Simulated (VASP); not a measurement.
A 71-atom supercell of GaN (wurtzite) holds C on the Ga site with a neighbouring N vacancy in charge state -1. It is relaxed twice in PBE, with the total moment held at 1 and at 3 μB, and the energies are then computed in HSE06 at these fixed geometries. Method: HSE06 screened hybrid, VASP's PBE PAW potentials (set 64) (plane waves; VASP). Run with PREC = Normal, LREAL = Auto, ISYM = 0, NELECT = 285.0, EDIFF = 1E-5, 400 eV cut-off, 1×1×1 Γ-centred mesh, Gaussian smearing of 0.050 eV, potentials Ga N C.

The cell is charged, with a uniform compensating background. The supercell is sampled at Γ alone, which is coarse: total energies, pressure and levels can be off, energies of defects by several tenths of an eV.

Question: Which spin state lies lower, and by how much?

Answer: The state with 1 μB lies lower, by 0.58 eV.

The cell is a supercell with a defect, built from GaN (wurtzite). The cell's shape and the atoms' positions come from PBE relaxations.
